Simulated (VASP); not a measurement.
These are PBE GGA, VASP's PBE PAW potentials (set 64) (plane waves; VASP) values and carry that method's errors.

The input files of a VASP run:

File KPOINTS:
```
Automatic mesh
0
Gamma
7 7 4
0 0 0
```

### INCAR
```
SYSTEM = SnS2
PREC = Accurate
ENCUT = 500
EDIFF = 1E-6
NELM = 100
ALGO = Normal
LREAL = .FALSE.
LASPH = .TRUE.
ISMEAR = 0
SIGMA = 0.05
GGA = PE
LMAXMIX = 4
LWAVE = .FALSE.
LCHARG = .FALSE.
IBRION = 2
ISIF = 3
NSW = 40
EDIFFG = -0.02
PSTRESS = 50
```

**POSCAR**
```
SnS2
1.0
  1.8501907963  -3.2046247497   0.0000000000
  1.8501907963   3.2046247497   0.0000000000
  0.0000000000   0.0000000000   6.8363605187
Sn S
1 2
direct
  0.0000000000   0.0000000000   0.0000000000
  0.3333330000   0.6666670000   0.2161318326
  0.6666670000   0.3333330000   0.7838681674
```

POTCAR, in this order: Sn_d S (PBE.64 set). Program: vasp_std.

Output of the run:

File OSZICAR:
```
...
DAV:   1    -0.138073765368E+02   -0.96987E+00   -0.62482E+01  1170   0.991E+01    0.795E+00
DAV:   2    -0.132979497758E+02    0.50943E+00   -0.32880E+00  1203   0.237E+01    0.385E+00
DAV:   3    -0.131223487698E+02    0.17560E+00   -0.24780E-01  1330   0.698E+00    0.239E+00
DAV:   4    -0.130441249000E+02    0.78224E-01   -0.18279E-01  1296   0.647E+00    0.541E-01
DAV:   5    -0.130428399719E+02    0.12849E-02   -0.13299E-02  1256   0.109E+00    0.183E-01
DAV:   6    -0.130427129730E+02    0.12700E-03   -0.57653E-04  1443   0.233E-01    0.101E-01
DAV:   7    -0.130427177540E+02   -0.47810E-05   -0.77209E-05  1178   0.119E-01    0.154E-02
DAV:   8    -0.130427190687E+02   -0.13147E-05   -0.11412E-05  1172   0.326E-02    0.111E-02
DAV:   9    -0.130427212418E+02   -0.21731E-05   -0.21808E-06   953   0.128E-02    0.177E-03
DAV:  10    -0.130427213757E+02   -0.13391E-06   -0.34007E-07   738   0.540E-03
   7 F= -.10927875E+02 E0= -.10927875E+02  d E =-.148418E+00
       N       E                     dE             d eps       ncg     rms          rms(c)
DAV:   1    -0.130948909416E+02   -0.52170E-01   -0.28013E+00   956   0.122E+01    0.124E+00
DAV:   2    -0.130757730274E+02    0.19118E-01   -0.19056E-01  1013   0.432E+00    0.634E-01
DAV:   3    -0.130664041336E+02    0.93689E-02   -0.16994E-02  1178   0.152E+00    0.349E-01
DAV:   4    -0.130644803378E+02    0.19238E-02   -0.49462E-03  1349   0.873E-01    0.133E-01
DAV:   5    -0.130644378889E+02    0.42449E-04   -0.57264E-04  1316   0.217E-01    0.878E-02
DAV:   6    -0.130644355429E+02    0.23460E-05   -0.74929E-05  1291   0.798E-02    0.113E-02
DAV:   7    -0.130644385793E+02   -0.30364E-05   -0.10666E-05  1281   0.362E-02    0.100E-02
DAV:   8    -0.130644391020E+02   -0.52279E-06   -0.81173E-07   646   0.829E-03
   8 F= -.10961695E+02 E0= -.10961695E+02  d E =-.338201E-01
       N       E                     dE             d eps       ncg     rms          rms(c)
DAV:   1    -0.133871106887E+02   -0.32267E+00   -0.25562E+01   956   0.362E+01    0.425E+00
DAV:   2    -0.132011751117E+02    0.18594E+00   -0.17508E+00  1021   0.124E+01    0.199E+00
DAV:   3    -0.131186331069E+02    0.82542E-01   -0.15673E-01  1370   0.383E+00    0.118E+00
DAV:   4    -0.130995702100E+02    0.19063E-01   -0.38741E-02  1327   0.196E+00    0.554E-01
DAV:   5    -0.130987955691E+02    0.77464E-03   -0.29442E-03  1445   0.604E-01    0.348E-01
DAV:   6    -0.130986175794E+02    0.17799E-03   -0.66208E-04  1351   0.407E-01    0.403E-02
DAV:   7    -0.130986376078E+02   -0.20028E-04   -0.11473E-04  1247   0.113E-01    0.207E-02
DAV:   8    -0.130986400341E+02   -0.24263E-05   -0.10492E-05  1064   0.279E-02    0.928E-03
DAV:   9    -0.130986424776E+02   -0.24436E-05   -0.23001E-06   879   0.121E-02    0.365E-03
DAV:  10    -0.130986429822E+02   -0.50453E-06   -0.37862E-07   701   0.625E-03
   9 F= -.11035022E+02 E0= -.11035022E+02  d E =-.107146E+00
       N       E                     dE             d eps       ncg     rms          rms(c)
DAV:   1    -0.142352994016E+02   -0.11367E+01   -0.10581E+02   965   0.728E+01    0.128E+01
DAV:   2    -0.134455905373E+02    0.78971E+00   -0.74312E+00  1042   0.245E+01    0.458E+00
DAV:   3    -0.131260703405E+02    0.31952E+00   -0.60895E-01  1388   0.743E+00    0.345E+00
DAV:   4    -0.130245186180E+02    0.10155E+00   -0.16739E-01  1406   0.341E+00    0.139E+00
DAV:   5    -0.130166390758E+02    0.78795E-02   -0.13436E-02  1480   0.152E+00    0.415E-01
DAV:   6    -0.130165599292E+02    0.79147E-04   -0.18741E-03  1458   0.504E-01    0.636E-02
DAV:   7    -0.130165710020E+02   -0.11073E-04   -0.15503E-04  1188   0.150E-01    0.287E-02
DAV:   8    -0.130165782661E+02   -0.72641E-05   -0.25772E-05  1086   0.478E-02    0.982E-03
DAV:   9    -0.130165791426E+02   -0.87655E-06   -0.11549E-06   956   0.127E-02
  10 F= -.11044199E+02 E0= -.11044199E+02  d E =-.116324E+00
       N       E                     dE             d eps       ncg     rms          rms(c)
DAV:   1    -0.134126405511E+02   -0.39606E+00   -0.32185E+01   974   0.487E+01    0.510E+00
DAV:   2    -0.132333512510E+02    0.17929E+00   -0.21229E+00  1064   0.139E+01    0.261E+00
DAV:   3    -0.131318852813E+02    0.10147E+00   -0.13709E-01  1303   0.416E+00    0.167E+00
DAV:   4    -0.130898059334E+02    0.42079E-01   -0.82183E-02  1404   0.286E+00    0.305E-01
DAV:   5    -0.130897194273E+02    0.86506E-04   -0.72133E-03  1190   0.730E-01    0.202E-01
DAV:   6    -0.130895629375E+02    0.15649E-03   -0.72824E-04  1361   0.290E-01    0.767E-02
DAV:   7    -0.130895776235E+02   -0.14686E-04   -0.14269E-04  1229   0.140E-01    0.196E-02
DAV:   8    -0.130895822395E+02   -0.46160E-05   -0.96252E-06  1204   0.357E-02    0.116E-02
DAV:   9    -0.130895838430E+02   -0.16035E-05   -0.28965E-06   873   0.141E-02    0.394E-03
DAV:  10    -0.130895840754E+02   -0.23242E-06   -0.52447E-07   633   0.769E-03
  11 F= -.11066465E+02 E0= -.11066465E+02  d E =-.138589E+00
       N       E                     dE             d eps       ncg     rms          rms(c)
DAV:   1    -0.131542047326E+02   -0.64621E-01   -0.27583E+00  1216   0.245E+01    0.194E+00
DAV:   2    -0.130776133593E+02    0.76591E-01   -0.21656E-01  1215   0.739E+00    0.943E-01
DAV:   3    -0.130532084311E+02    0.24405E-01   -0.67911E-02  1222   0.419E+00    0.244E-01
DAV:   4    -0.130526852794E+02    0.52315E-03   -0.44724E-03  1148   0.654E-01    0.154E-01
DAV:   5    -0.130524700078E+02    0.21527E-03   -0.33114E-04  1425   0.204E-01    0.661E-02
DAV:   6    -0.130524541309E+02    0.15877E-04   -0.75219E-05  1478   0.104E-01    0.150E-02
DAV:   7    -0.130524537477E+02    0.38319E-06   -0.99973E-06  1142   0.314E-02
  12 F= -.11074709E+02 E0= -.11074709E+02  d E =-.824435E-02
       N       E                     dE             d eps       ncg     rms          rms(c)
DAV:   1    -0.130620146767E+02   -0.95605E-02   -0.66005E-02  1217   0.393E+00    0.291E-01
DAV:   2    -0.130602280479E+02    0.17866E-02   -0.50983E-03  1198   0.114E+00    0.146E-01
DAV:   3    -0.130596413269E+02    0.58672E-03   -0.16830E-03  1228   0.660E-01    0.366E-02
DAV:   4    -0.130596244479E+02    0.16879E-04   -0.11651E-04  1111   0.105E-01    0.227E-02
DAV:   5    -0.130596146092E+02    0.98387E-05   -0.87140E-06  1414   0.352E-02    0.986E-03
DAV:   6    -0.130596117136E+02    0.28956E-05   -0.17534E-06   741   0.173E-02    0.222E-03
DAV:   7    -0.130596118397E+02   -0.12616E-06   -0.46167E-07   562   0.837E-03
  13 F= -.11074985E+02 E0= -.11074985E+02  d E =-.852017E-02
       N       E                     dE             d eps       ncg     rms          rms(c)
DAV:   1    -0.130646459739E+02   -0.50343E-02   -0.49654E-02  1068   0.223E+00    0.243E-01
DAV:   2    -0.130636242336E+02    0.10217E-02   -0.30982E-03  1181   0.649E-01    0.118E-01
DAV:   3    -0.130633063501E+02    0.31788E-03   -0.78734E-04  1224   0.365E-01    0.504E-02
DAV:   4    -0.130632674854E+02    0.38865E-04   -0.12318E-04  1415   0.131E-01    0.178E-02
DAV:   5    -0.130632631919E+02    0.42935E-05   -0.16120E-05  1452   0.482E-02    0.698E-03
DAV:   6    -0.130632625918E+02    0.60009E-06   -0.33939E-06   963   0.216E-02
  14 F= -.11075523E+02 E0= -.11075523E+02  d E =-.538036E-03
       N       E                     dE             d eps       ncg     rms          rms(c)
DAV:   1    -0.130675693564E+02   -0.43062E-02   -0.44225E-02  1068   0.210E+00    0.229E-01
DAV:   2    -0.130666622505E+02    0.90711E-03   -0.27421E-03  1180   0.612E-01    0.111E-01
DAV:   3    -0.130663798380E+02    0.28241E-03   -0.70153E-04  1243   0.345E-01    0.475E-02
DAV:   4    -0.130663455157E+02    0.34322E-04   -0.10948E-04  1408   0.123E-01    0.169E-02
DAV:   5    -0.130663416539E+02    0.38618E-05   -0.14363E-05  1469   0.456E-02    0.659E-03
DAV:   6    -0.130663410887E+02    0.56518E-06   -0.30262E-06   891   0.204E-02
  15 F= -.11075671E+02 E0= -.11075671E+02  d E =-.686738E-03
```

**OUTCAR**
```
------------------------ aborting loop because EDIFF is reached ----------------------------------------
  FORCE on cell =-STRESS in cart. coord.  units (eV):
  Direction    XX          YY          ZZ          XY          YZ          ZX
  --------------------------------------------------------------------------------------
  Total        1.9897190      1.9897198      1.9919128      0.0000000      0.0000000      0.0000000
  in kB       49.9761224     49.9761440     50.0312261      0.0000000      0.0000000      0.0000000
  external PRESSURE =      -0.0055025 kB  Pullay stress =      50.0000000 kB
  volume of cell :       63.79
      direct lattice vectors                 reciprocal lattice vectors
     1.819254651 -3.151042169 -0.000000000     0.274837830 -0.158677661 -0.000000000
     1.819254651  3.151042169  0.000000000     0.274837830  0.158677661  0.000000000
    -0.000000000 -0.000000000  5.563678917     0.000000000 -0.000000000  0.179737187
  FREE ENERGIE OF THE ION-ELECTRON SYSTEM (eV)
  ---------------------------------------------------
  free  energy   TOTEN  =       -13.0663410887 eV

  energy  without entropy=      -13.0663410887  energy(sigma->0) =      -13.06634109
  enthalpy is  TOTEN    =       -11.0756714843 eV   P V=        1.9906696044

 reached required accuracy - stopping structural energy minimisation
```
(Selected blocks of OUTCAR.)

File CONTCAR:
```
SnS2
   1.00000000000000
     1.8192546507235405   -3.1510421688802457   -0.0000000000000001
     1.8192546507235405    3.1510421688802457    0.0000000000000001
    -0.0000000000000000   -0.0000000000000001    5.5636789167753848
  Sn              S
     1     2
Direct
     0.0000000000000000    0.0000000000000000    0.0000000000000000
     0.3333330000000032    0.6666669999999968    0.2653003971801129
     0.6666669999999968    0.3333330000000032    0.7346996028198869
```

Energy and stress use the plane-wave basis of the starting cell. Without a dispersion term in the relaxation, distances and binding between the weakly bound layers, chains or molecules are unreliable, and so is what depends on them.

The compound is SnS2 in the 1T layered structure. This run relaxes it under an external pressure of 5 GPa. Symmetry was kept, so distortions that lower it aren't found.
